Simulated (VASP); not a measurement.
These are HSE06 screened hybrid, VASP's PBE PAW potentials (set 64) (plane waves; VASP 6.6.1) values and carry that method's errors.

VASP ran on this input.

**INCAR**
```
! general
SYSTEM    =  In31P33
PREC      =  Normal
ENCUT     =  400   ! plane-wave cut-off (eV)
LREAL     =  Auto   ! projection in real space or not
LASPH     =  .TRUE.
ISYM      =  0
NELECT    =  259.0

! electronic loop
EDIFF     =  1E-5
NELM      =  50
NELMIN    =  4
ALGO      =  Normal
LMAXMIX   =  4   ! l cut-off of mixed one-centre charges

! smearing
ISMEAR    =  0
SIGMA     =  0.05   ! width (eV)

! functional
GGA       =  PE   ! PBE
LHFCALC   =  .TRUE.
AEXX      =  0.25
HFSCREEN  =  0.2
PRECFOCK  =  Fast

! spin
ISPIN     =  2   ! spin-polarised
MAGMOM    =  64*0.0156
NUPDOWN   =  1

! ions
ISIF      =  0

! output
LWAVE     =  .FALSE.
LCHARG    =  .FALSE.
LORBIT    =  10
```

**KPOINTS**
```
Regular mesh
0
G
1 1 1
```

File POSCAR:
```
In31P33
1
   11.9995217336     0.0000000000     0.0000000000
    0.0000000000    11.9995217336     0.0000000000
    0.0000000000     0.0000000000    11.9995217336
In P
31 33
Direct
  0.4999431340   0.9994718512   0.9995752947
  0.7500531554   0.2498756720   0.0012010166
  0.7500589688   0.0010578140   0.2498659618
  0.9998375973   0.0003113789   0.9998297386
  0.2499240892   0.2498421297   0.9989001088
  0.4997540779   0.5001119302   0.9995582124
  0.7501810980   0.7501103713   0.9991018829
  0.2497223444   0.9985096184   0.2497151786
  0.4973124546   0.2524521840   0.2525493180
  0.7468904969   0.5020169856   0.2528271926
  0.4999127091   0.9992480275   0.4998589325
  0.7468117972   0.2526533724   0.5026200076
  0.7500945868   0.9988105830   0.7501111537
  0.9997470464   0.4999242521   0.9995644851
  0.2498731546   0.7500191086   0.0007940925
  0.9988629628   0.2499302773   0.2499649910
  0.2523907853   0.4975758605   0.2523167650
  0.5021599560   0.7467504022   0.2527488663
  0.9996107217   0.9999607240   0.4999345981
  0.2526130404   0.2524463501   0.4971970963
  0.7472930800   0.7470001887   0.4976157265
  0.2499204187   0.0010144215   0.7501011577
  0.5026419640   0.2525882004   0.7470770419
  0.7475491465   0.4974946886   0.7470931044
  0.0010561198   0.7500024237   0.2497433123
  0.9997627772   0.5002210635   0.4998744515
  0.2526759839   0.7468787789   0.5022319155
  0.0011092654   0.2498261061   0.7500625277
  0.2529544502   0.5019157504   0.7468310446
  0.4978668783   0.7467512378   0.7468683021
  0.9991186239   0.7501004650   0.7502530709
  0.6234633482   0.1272569816   0.1272479930
  0.8724487443   0.3762232147   0.1274931189
  0.8722071399   0.1275790941   0.3762497159
  0.1253592609   0.1251856167   0.1253993433
  0.3750286580   0.3750743931   0.1243703537
  0.6247499124   0.6246360571   0.1244084526
  0.8747076863   0.8747632906   0.1254326109
  0.3749920209   0.1240495684   0.3749613059
  0.6134286002   0.3858398248   0.3862926187
  0.8752424328   0.6246789681   0.3747581458
  0.6247235389   0.1240134469   0.6247512149
  0.8755407639   0.3748303834   0.6247876493
  0.8744461433   0.1253485928   0.8746436987
  0.1273275264   0.6235818144   0.1272263526
  0.3762910853   0.8721781578   0.1274328773
  0.1244024372   0.3751591086   0.3750160495
  0.3859893638   0.6133615924   0.3861333472
  0.6249191658   0.8749181571   0.3746938855
  0.1274633100   0.1273945486   0.6236334662
  0.3863560984   0.3856857917   0.6134562677
  0.4999594324   0.4996641912   0.4999374933
  0.6140795046   0.6134010262   0.6136384320
  0.8724780124   0.8722655786   0.6237262148
  0.3763574899   0.1274560439   0.8724272437
  0.6249102176   0.3751573636   0.8753621700
  0.8724051326   0.6238369839   0.8723944143
  0.1273558985   0.8722815429   0.3763397464
  0.1245356402   0.6246475062   0.6248861564
  0.3748734812   0.8749495718   0.6250007916
  0.1275422467   0.3761500866   0.8723980429
  0.3750069868   0.6247025508   0.8748312567
  0.6238424070   0.8720668702   0.8722258704
  0.1254744284   0.8747818635   0.8746991516
```

POTCAR, in this order: In P (PBE.64 set). Program: vasp_gam. Read from the step before: WAVECAR.

What VASP printed:

OSZICAR:
```
       N       E                     dE             d eps       ncg     rms          rms(c)
DAV:   1    -0.312677485101E+03   -0.31268E+03   -0.14677E+01   648   0.707E+00    0.121E+01
DAV:   2    -0.312824975573E+03   -0.14749E+00   -0.68553E-01   796   0.134E+00    0.827E+00
DAV:   3    -0.312791190228E+03    0.33785E-01   -0.28982E-02   764   0.296E-01    0.484E+00
DAV:   4    -0.312775075640E+03    0.16115E-01   -0.99510E-03   736   0.152E-01    0.269E+00
DAV:   5    -0.312769389942E+03    0.56857E-02   -0.37682E-03   752   0.876E-02    0.143E+00
DAV:   6    -0.312767332234E+03    0.20577E-02   -0.99015E-04   744   0.483E-02    0.754E-01
DAV:   7    -0.312766574596E+03    0.75764E-03   -0.28464E-04   736   0.279E-02    0.394E-01
DAV:   8    -0.312766307416E+03    0.26718E-03   -0.10741E-04   710   0.182E-02    0.200E-01
DAV:   9    -0.312766219434E+03    0.87982E-04   -0.39318E-05   556   0.112E-02    0.101E-01
DAV:  10    -0.312766192719E+03    0.26715E-04   -0.15747E-05   430   0.762E-03    0.491E-02
DAV:  11    -0.312766186032E+03    0.66870E-05   -0.74200E-06   438   0.498E-03
   1 F= -.31276619E+03 E0= -.31276619E+03  d E =-.292327E-11  mag=     1.0000
```

### OUTCAR
```
------------------------ aborting loop because EDIFF is reached ----------------------------------------
  volume of cell :     1727.79
      direct lattice vectors                 reciprocal lattice vectors
    11.999521734  0.000000000  0.000000000     0.083336655  0.000000000  0.000000000
     0.000000000 11.999521734  0.000000000     0.000000000  0.083336655  0.000000000
     0.000000000  0.000000000 11.999521734     0.000000000  0.000000000  0.083336655
  FREE ENERGIE OF THE ION-ELECTRON SYSTEM (eV)
  ---------------------------------------------------
  free  energy   TOTEN  =      -312.7661860321 eV

  energy  without entropy=     -312.7661860321  energy(sigma->0) =     -312.76618603

  exchange ACFDT corr.  =         0.00000000  see jH, gK, PRB 81, 115126

 total charge

# of ion       s       p       d       tot
------------------------------------------
    1        1.208   1.344   0.221   2.773
    2        1.187   1.412   0.235   2.833
    3        1.186   1.412   0.235   2.833
    4        1.195   1.404   0.233   2.831
    5        1.187   1.412   0.235   2.833
    6        1.199   1.424   0.238   2.861
    7        1.187   1.412   0.235   2.833
    8        1.187   1.413   0.235   2.834
    9        1.187   1.391   0.231   2.808
   10        1.187   1.391   0.232   2.810
   11        1.199   1.421   0.238   2.857
   12        1.187   1.392   0.232   2.811
   13        1.187   1.413   0.235   2.835
   14        1.208   1.345   0.221   2.774
   15        1.186   1.411   0.234   2.832
   16        1.187   1.412   0.235   2.833
   17        1.186   1.393   0.232   2.811
   18        1.187   1.393   0.232   2.812
   19        1.208   1.344   0.221   2.772
   20        1.186   1.391   0.232   2.809
   21        1.186   1.393   0.232   2.811
   22        1.186   1.412   0.235   2.834
   23        1.186   1.392   0.232   2.810
   24        1.186   1.393   0.232   2.812
   25        1.187   1.412   0.235   2.834
   26        1.199   1.423   0.238   2.861
   27        1.187   1.393   0.232   2.811
   28        1.187   1.413   0.235   2.834
   29        1.187   1.392   0.232   2.811
   30        1.187   1.394   0.232   2.813
   31        1.187   1.411   0.234   2.832
   32        1.038   1.470   0.000   2.508
   33        1.038   1.471   0.000   2.508
   34        1.038   1.470   0.000   2.508
   35        1.034   1.478   0.000   2.512
   36        1.034   1.485   0.000   2.518
   37        1.034   1.484   0.000   2.518
   38        1.034   1.478   0.000   2.512
   39        1.034   1.484   0.000   2.518
   40        1.051   1.426   0.000   2.477
   41        1.034   1.485   0.000   2.519
   42        1.034   1.485   0.000   2.519
   43        1.034   1.485   0.000   2.518
   44        1.034   1.479   0.000   2.513
   45        1.038   1.471   0.000   2.509
   46        1.038   1.471   0.000   2.508
   47        1.034   1.485   0.000   2.518
   48        1.052   1.425   0.000   2.477
   49        1.034   1.484   0.000   2.518
   50        1.038   1.470   0.000   2.508
   51        1.051   1.426   0.000   2.477
   52        1.147   1.219   0.000   2.366
   53        1.052   1.426   0.000   2.477
   54        1.038   1.470   0.000   2.508
   55        1.038   1.470   0.000   2.508
   56        1.034   1.484   0.000   2.518
   57        1.038   1.471   0.000   2.509
   58        1.038   1.470   0.000   2.508
   59        1.034   1.484   0.000   2.518
   60        1.034   1.484   0.000   2.518
   61        1.038   1.471   0.000   2.508
   62        1.034   1.485   0.000   2.519
   63        1.038   1.471   0.000   2.509
   64        1.034   1.479   0.000   2.513
--------------------------------------------------
tot         71.241  91.654   7.207 170.103

 magnetization (x)

# of ion       s       p       d       tot
------------------------------------------
    1       -0.000  -0.001   0.000  -0.001
    2        0.006   0.000  -0.000   0.007
    3        0.006   0.000  -0.000   0.007
    4        0.028   0.001  -0.001   0.028
    5        0.006   0.000  -0.000   0.007
    6        0.034   0.001  -0.001   0.034
    7        0.007   0.000  -0.000   0.007
    8        0.007   0.000  -0.000   0.007
    9        0.003   0.003   0.002   0.007
   10        0.003   0.003   0.002   0.007
   11        0.034   0.001  -0.001   0.034
   12        0.003   0.003   0.002   0.007
   13        0.007   0.000  -0.000   0.007
   14       -0.000  -0.001   0.000  -0.001
   15        0.007   0.000  -0.000   0.007
   16        0.006   0.000  -0.000   0.007
   17        0.002   0.003   0.002   0.007
   18        0.003   0.003   0.002   0.007
   19       -0.000  -0.001   0.000  -0.001
   20        0.003   0.003   0.002   0.007
   21        0.003   0.003   0.002   0.007
...
```
(Selected blocks of OUTCAR.)

The cell is charged, with a uniform compensating background. The supercell is sampled at Γ alone, which is coarse: total energies, pressure and levels can be off, energies of defects by several tenths of an eV.

The cell is a supercell with a defect, built from InP (zinc blende): P_In, charge -1. The site moments are small and spread over the whole cell: the unpaired electron sits in a state like the host's conduction band, not in a level localised at the defect, so this isn't a true bound -1 state of the antisite. The cell's shape comes from a PBE relaxation.
